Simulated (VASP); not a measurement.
```
AlNi
1.0
    2.89269     0.00000     0.00000
    0.00000     2.89269     0.00000
    0.00000     0.00000     2.89269
Al Ni
1 1
Cartesian
  1.44635   1.44635   1.44635
  0.00000  -0.07500   0.00000
```

The numbers are results of PBE GGA, VASP's PBE PAW potentials (set 64) (plane waves; VASP), not measurements. Numerical set-up: 480 eV cut-off, 12×12×12 Γ-centred mesh, first-order Methfessel-Paxton smearing of 0.10 eV, potentials Al Ni.

Q: Which forces act on the atoms, in eV/Å?

A: 
```tsv
atom	Fx	Fy	Fz
Al1	0.000	-0.427	0.000
Ni2	0.000	0.427	0.000
```

Q: Give the stress tensor in GPa (positive for a compressed cell).

A: 
```
0.54  0.00  0.00
0.00  0.29  0.00
0.00  0.00  0.54
```
The pressure is its mean diagonal, 0.46 GPa.

The compound is NiAl in the CsCl type structure. This cell was strained or had an atom moved on purpose. The run is not spin-polarised, so no magnetic state was tried. The electron count is odd and the run is not spin-polarised, which forces a metal.
